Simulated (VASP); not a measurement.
All values below come from PBE GGA with D3 dispersion (Becke-Johnson damping), VASP's PBE PAW potentials (set 64) (plane waves; VASP).

A VASP calculation is set up with these files.

### KPOINTS
```
Automatic mesh
0
Gamma
11 11 1
0 0 0
```

POSCAR:
```
C on Ni
1.0
  2.4600000000   0.0000000000   0.0000000000
 -1.2300000000   2.1304220000   0.0000000000
  0.0000000000   0.0000000000  23.9968190000
Ni C
4 2
direct
  0.0000000000   0.0000000000   0.3142291643
  0.6666670000   0.3333330000   0.3979872411
  0.3333330000   0.6666670000   0.4810889561
  0.0000000000   0.0000000000   0.5644795136
  0.0000000000   0.0000000000   0.6876776096
  0.6666670000   0.3333330000   0.6877565153
```

### INCAR
```
PREC=Normal
IDIPOL=3
LCHARG=F
DIPOL=0.5 0.5 0.5
SYSTEM=C on Ni
ISMEAR=1   # Methfessel-Paxton
ALGO=Normal
GGA=PE   # PBE
LMAXMIX=4   # l cut-off of mixed one-centre charges
NELMIN=4
LWAVE=F
SIGMA=0.1   # width (eV)
NELM=100
ENCUT=450
MAGMOM=4*0.7 2*0.0
LORBIT=11   # lm-projected
LVHAR=T
SYMPREC=1E-4
LASPH=T
IVDW=12
EDIFF=1E-6
ISPIN=2   # spin-polarised
LREAL=Auto   # projection in real space or not
LDIPOL=T
```

POTCAR, in this order: Ni C (PBE.64 set). Program: vasp_std. Read from the step before: WAVECAR.

Output

File OSZICAR:
```
       N       E                     dE             d eps       ncg     rms          rms(c)
DAV:   1    -0.390268488515E+02   -0.39027E+02   -0.33916E-03  3220   0.708E-01    0.480E-01
DAV:   2    -0.393900575346E+02   -0.36321E+00   -0.23543E+00  2736   0.205E+01    0.114E+01
DAV:   3    -0.390254486556E+02    0.36461E+00   -0.18240E+00  2518   0.171E+01    0.740E-01
DAV:   4    -0.390263975384E+02   -0.94888E-03   -0.15545E-02  2609   0.235E+00    0.335E-01
DAV:   5    -0.390271369495E+02   -0.73941E-03   -0.63113E-03  2235   0.152E+00    0.521E-01
DAV:   6    -0.390262403897E+02    0.89656E-03   -0.30402E-03  2156   0.115E+00    0.772E-02
DAV:   7    -0.390262787009E+02   -0.38311E-04   -0.16051E-04  2381   0.138E-01    0.649E-02
DAV:   8    -0.390262895314E+02   -0.10831E-04   -0.48076E-05  2270   0.132E-01    0.502E-02
DAV:   9    -0.390262914043E+02   -0.18729E-05   -0.64650E-05  1655   0.101E-01    0.227E-02
DAV:  10    -0.390262941474E+02   -0.27431E-05   -0.87638E-06  1755   0.498E-02    0.626E-03
DAV:  11    -0.390262959222E+02   -0.17748E-05   -0.25511E-06  1134   0.178E-02    0.679E-03
DAV:  12    -0.390262970151E+02   -0.10929E-05   -0.99850E-07  1160   0.159E-02    0.125E-03
DAV:  13    -0.390262975836E+02   -0.56848E-06   -0.25573E-07  1101   0.443E-03
   1 F= -.40826697E+02 E0= -.40828283E+02  d E =0.475781E-02  mag=     2.5185
```

File OUTCAR:
```
------------------------ aborting loop because EDIFF is reached ----------------------------------------
 Edisp (eV)   -1.80040
  FORCE on cell =-STRESS in cart. coord.  units (eV):
  Direction    XX          YY          ZZ          XY          YZ          ZX
  --------------------------------------------------------------------------------------
  Total      -0.64805    -0.64805     0.12464     0.00000     0.00000     0.00000
  in kB      -8.25596    -8.25595     1.58790     0.00000     0.00000     0.00000
  external pressure =       -4.97 kB  Pullay stress =        0.00 kB
  volume of cell :      125.76
      direct lattice vectors                 reciprocal lattice vectors
     2.460000000  0.000000000  0.000000000     0.406504065  0.234695286  0.000000000
    -1.230000000  2.130422000  0.000000000     0.000000000  0.469390571  0.000000000
     0.000000000  0.000000000 23.996819000     0.000000000  0.000000000  0.041672190
 POSITION                                       TOTAL-FORCE (eV/Angst)
 -----------------------------------------------------------------------------------
      0.00000      0.00000      7.54050        -0.000000      0.000000     -0.002889
      1.23000      0.71014      9.55043        -0.000000      0.000000     -0.018374
     -0.00000      1.42028     11.54460        -0.000000     -0.000000     -0.005607
      0.00000      0.00000     13.54571        -0.000000      0.000000     -0.005715
      0.00000      0.00000     16.50208        -0.000000      0.000000      0.005498
      1.23000      0.71014     16.50397         0.000000      0.000000      0.027087
 -----------------------------------------------------------------------------------
    total drift:                               -0.000234      0.000132     -0.032459
  FREE ENERGIE OF THE ION-ELECTRON SYSTEM (eV)
  ---------------------------------------------------
  free  energy   TOTEN  =       -40.8266966621 eV

  energy  without entropy=      -40.8314544766  energy(sigma->0) =      -40.82828260

 total charge

# of ion       s       p       d       tot
------------------------------------------
    1        0.502   0.402   8.316   9.220
    2        0.508   0.526   8.334   9.368
    3        0.508   0.528   8.334   9.371
    4        0.502   0.410   8.334   9.246
    5        0.867   1.794   0.000   2.661
    6        0.868   1.790   0.000   2.657
--------------------------------------------------
tot          3.755   5.450  33.318  42.523

 magnetization (x)

# of ion       s       p       d       tot
------------------------------------------
    1       -0.005  -0.027   0.686   0.654
    2       -0.007  -0.029   0.684   0.647
    3       -0.008  -0.029   0.685   0.648
    4       -0.005  -0.026   0.661   0.630
    5       -0.000  -0.004   0.000  -0.005
    6        0.000   0.002   0.000   0.002
--------------------------------------------------
tot         -0.025  -0.114   2.716   2.577
```
(Selected blocks of OUTCAR.)

At this cut-off the stress carries a Pulay error, which pulls relaxed volumes low.

The cell is a stack of two materials on one in-plane lattice.
